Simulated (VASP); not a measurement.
The input files of a VASP run:

### POSCAR
```
PtTe2
1
    3.8077455000    -6.5952079554     0.0000000000
    3.8077455000     6.5952079554     0.0000000000
    0.0000000000     0.0000000000     9.8642340000
Te Pt
2 1
Direct
  0.3333330000   0.6666670000   0.2540000000
  0.6666670000   0.3333330000   0.7460000000
  0.0000000000   0.0000000000   0.0000000000
```

KPOINTS:
```
Automatic mesh
0
Gamma
3 3 2
0 0 0
```

INCAR:
```
SYSTEM = PtTe2
PREC = Accurate
ENCUT = 400
EDIFF = 1E-6
NELM = 100
ALGO = Normal
LREAL = .FALSE.
LASPH = .TRUE.
ISMEAR = 1
SIGMA = 0.1
GGA = PE
LMAXMIX = 6
LWAVE = .FALSE.
LCHARG = .FALSE.
ISIF = 2
```

POTCAR, in this order: Te Pt (PBE.64 set). Program: vasp_std.

Output of the run:

File standard output:
```
 POSCAR found type information on POSCAR TePt
 POSCAR found :  2 types and       3 ions
 Reading from existing POTCAR
 Reading from existing POTCAR
 LDA part: xc-table for (Slater+PW92), standard interpolation
 POSCAR, INCAR and KPOINTS ok, starting setup
 WAVECAR not read
 entering main loop
       N       E                     dE             d eps       ncg     rms          rms(c)
DAV:   1     0.105545910049E+03    0.10555E+03   -0.50424E+03   180   0.774E+02
DAV:   2     0.131819657713E+02   -0.92364E+02   -0.90536E+02   272   0.123E+02
DAV:   3    -0.678106759492E+00   -0.13860E+02   -0.13146E+02   243   0.527E+01
DAV:   4    -0.126294749361E+01   -0.58484E+00   -0.54780E+00   188   0.117E+01
DAV:   5    -0.128020669401E+01   -0.17259E-01   -0.17252E-01   260   0.237E+00    0.206E+00
DAV:   6    -0.327966811956E+01   -0.19995E+01   -0.82232E-01   180   0.627E+00    0.140E+01
DAV:   7    -0.126196020663E+01    0.20177E+01   -0.36166E-01   180   0.328E+00    0.160E+00
DAV:   8    -0.124839276763E+01    0.13567E-01   -0.18519E-02   180   0.866E-01    0.118E+00
DAV:   9    -0.124517107598E+01    0.32217E-02   -0.10278E-03   215   0.201E-01    0.108E+00
DAV:  10    -0.123951343619E+01    0.56576E-02   -0.26644E-03   180   0.385E-01    0.503E-01
DAV:  11    -0.123884423271E+01    0.66920E-03   -0.21238E-03   180   0.249E-01    0.165E-01
DAV:  12    -0.123897995788E+01   -0.13573E-03   -0.56838E-04   194   0.126E-01    0.271E-01
DAV:  13    -0.123876219265E+01    0.21777E-03   -0.23428E-04   208   0.602E-02    0.165E-01
DAV:  14    -0.123910061313E+01   -0.33842E-03   -0.36900E-04   180   0.120E-01    0.339E-01
DAV:  15    -0.123876776186E+01    0.33285E-03   -0.63888E-05   180   0.613E-02    0.147E-01
DAV:  16    -0.123872890348E+01    0.38858E-04   -0.13119E-05   180   0.256E-02    0.686E-02
DAV:  17    -0.123871567249E+01    0.13231E-04   -0.52631E-06   180   0.171E-02    0.280E-02
DAV:  18    -0.123871667217E+01   -0.99968E-06   -0.63962E-06   187   0.179E-02
   1 F= -.12387167E+01 E0= -.12280106E+01  d E =-.321181E-01
```

### OUTCAR
```
------------------------ aborting loop because EDIFF is reached ----------------------------------------
  FORCE on cell =-STRESS in cart. coord.  units (eV):
  Direction    XX          YY          ZZ          XY          YZ          ZX
  --------------------------------------------------------------------------------------
  Total       -2.6534751     -2.6534745     -1.9142162      0.0000000     -0.0000000      0.0000000
  in kB       -8.5809590     -8.5809571     -6.1903013      0.0000000     -0.0000000      0.0000000
  external PRESSURE =      -7.7840725 kB  Pullay stress =       0.0000000 kB
  volume of cell :      495.44
      direct lattice vectors                 reciprocal lattice vectors
     3.807745500 -6.595207955  0.000000000     0.131311297 -0.075812621  0.000000000
     3.807745500  6.595207955  0.000000000     0.131311297  0.075812621  0.000000000
     0.000000000  0.000000000  9.864234000     0.000000000  0.000000000  0.101376346
  FREE ENERGIE OF THE ION-ELECTRON SYSTEM (eV)
  ---------------------------------------------------
  free  energy   TOTEN  =        -1.2387166722 eV

  energy  without entropy=       -1.2065985361  energy(sigma->0) =       -1.22801063
```
(Selected blocks of OUTCAR.)

Task: The run ends quietly. Is anything wrong with it?

Result: The cause: the lattice was typed in bohr, and VASP reads ångström. The run ends without an error. Against the sound run, the energy per atom (σ→0) rises by 4.089 eV/atom; the pressure falls by 6.51 GPa; the volume increases by 570 %. To mend it, correct POSCAR, correct KPOINTS.
POSCAR:
```
PtTe2
1
    2.0150000000    -3.4900820000     0.0000000000
    2.0150000000     3.4900820000     0.0000000000
    0.0000000000     0.0000000000     5.2200000000
Te Pt
2 1
Direct
  0.3333330000   0.6666670000   0.2540000000
  0.6666670000   0.3333330000   0.7460000000
  0.0000000000   0.0000000000   0.0000000000
```
### KPOINTS
```
Automatic mesh
0
Gamma
7 7 5
0 0 0
```
The mended run (PBE GGA, plane waves, VASP's PBE PAW potentials (set 64)) converges, and its OSZICAR ends with
```
   1 F= -.13496876E+02 E0= -.13495901E+02  d E =-.292468E-02
```

The compound is PtTe2 in the 1T layered structure. The cell was not relaxed at this level.
